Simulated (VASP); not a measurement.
Method: PBEsol GGA, VASP's PBE PAW potentials (set 64) (plane waves; VASP 6.6.1).

VASP ran on this input.

KPOINTS:
```
Automatic mesh
0
Gamma
1 1 1
0 0 0
```

**POSCAR**
```
As atom
1.0
 12.0000000000   0.0000000000   0.0000000000
  0.0000000000  12.5000000000   0.0000000000
  0.0000000000   0.0000000000  13.0000000000
As
1
Direct
  0.0000000000   0.0000000000   0.0000000000
```

### INCAR
```
LASPH=.TRUE.   ! aspherical one-centre terms
ALGO=All
ISYM=0
SYSTEM=As atom
MAGMOM=3
ISPIN=2   ! spin-polarised
LREAL=.FALSE.   ! projection in real space or not
NELM=200   ! most electronic steps
LMAXMIX=4   ! l cut-off of mixed one-centre charges
LORBIT=10
ENCUT=520
GGA=PS
EDIFF=1E-6   ! SCF stop (eV)
SIGMA=0.01   ! width (eV)
NUPDOWN=3
ISMEAR=0   ! Gaussian
LCHARG=.FALSE.
PREC=Normal
LWAVE=.FALSE.
```

POTCAR, in this order: As (PBE.64 set). Program: vasp_gam. Read from the step before: WAVECAR.

The resulting files:

**OSZICAR**
```
       N       E                     dE             d eps       ncg     rms           ort
SDA:   1    -0.169822868953E+01   -0.16982E+01    0.00000E+00     8   0.322E-02   0.000E+00
CGA:   2    -0.169932657959E+01   -0.10979E-02   -0.10967E-02     8   0.510E-03   0.952E-05
CGA:   3    -0.169949272269E+01   -0.16614E-03   -0.16542E-03     8   0.997E-04   0.654E-05
CGA:   4    -0.169952148723E+01   -0.28765E-04   -0.28706E-04     8   0.174E-04   0.966E-06
CGA:   5    -0.169952726252E+01   -0.57753E-05   -0.57822E-05     8   0.383E-05  -0.696E-07
CGA:   6    -0.169952857329E+01   -0.13108E-05   -0.13226E-05     8   0.919E-06  -0.108E-06
CGA:   7    -0.169952890900E+01   -0.33570E-06   -0.34688E-06     8   0.204E-06  -0.801E-07
   1 F= -.16995289E+01 E0= -.16995289E+01  d E =-.241454E-12  mag=     3.0000
```

### OUTCAR
```
------------------------ aborting loop because EDIFF is reached ----------------------------------------
  FORCE on cell =-STRESS in cart. coord.  units (eV):
  Direction    XX          YY          ZZ          XY          YZ          ZX
  --------------------------------------------------------------------------------------
  Total       -0.0002090      0.0002296     -0.0000342      0.0000001      0.0000000     -0.0000000
  in kB       -0.0001717      0.0001886     -0.0000281      0.0000001      0.0000000     -0.0000000
  external PRESSURE =      -0.0000037 kB  Pullay stress =       0.0000000 kB
  volume of cell :     1950.00
      direct lattice vectors                 reciprocal lattice vectors
    12.000000000  0.000000000  0.000000000     0.083333333  0.000000000  0.000000000
     0.000000000 12.500000000  0.000000000     0.000000000  0.080000000  0.000000000
     0.000000000  0.000000000 13.000000000     0.000000000  0.000000000  0.076923077
 POSITION                                       TOTAL-FORCE (eV/Angst)
 -----------------------------------------------------------------------------------
      0.00000      0.00000      0.00000         0.000000     -0.000000      0.000000
 -----------------------------------------------------------------------------------
    total drift:                                0.000000     -0.000000      0.000000
  FREE ENERGIE OF THE ION-ELECTRON SYSTEM (eV)
  ---------------------------------------------------
  free  energy   TOTEN  =        -1.6995289090 eV

  energy  without entropy=       -1.6995289090  energy(sigma->0) =       -1.69952891

 total charge

# of ion       s       p       d       tot
------------------------------------------
    1        1.328   1.248   0.000   2.576

 magnetization (x)

# of ion       s       p       d       tot
------------------------------------------
    1        0.008   1.248  -0.000   1.255
```
(Selected blocks of OUTCAR.)

### OUTCAR
```
 val. band max:       -5.7950359801   @ k =   0.0000   0.0000   0.0000

 cond. band min:      -3.4799892692   @ k =   0.0000   0.0000   0.0000


 Fermi energy:        -5.7338193981

 spin component 1

 k-point     1 :       0.0000    0.0000    0.0000
  band No.  band energies     occupation
      1     -15.0895      1.00000
      2      -5.7951      1.00000
      3      -5.7951      1.00000
      4      -5.7950      1.00000
      5      -0.5223      0.00000
      6       0.5569      0.00000
      7       0.5835      0.00000
      8       0.6448      0.00000

 Fermi energy:       -12.7532310225

 spin component 2

 k-point     1 :       0.0000    0.0000    0.0000
  band No.  band energies     occupation
      1     -12.8009      1.00000
      2      -3.4800      0.00000
      3      -3.4799      0.00000
      4      -3.4799      0.00000
      5       0.0140      0.00000
      6       0.9069      0.00000
      7       0.9835      0.00000
      8       0.9974      0.00000
```

The three p electrons have parallel spins, as in the atom's ⁴S ground state.

The cell is a free atom in a box.
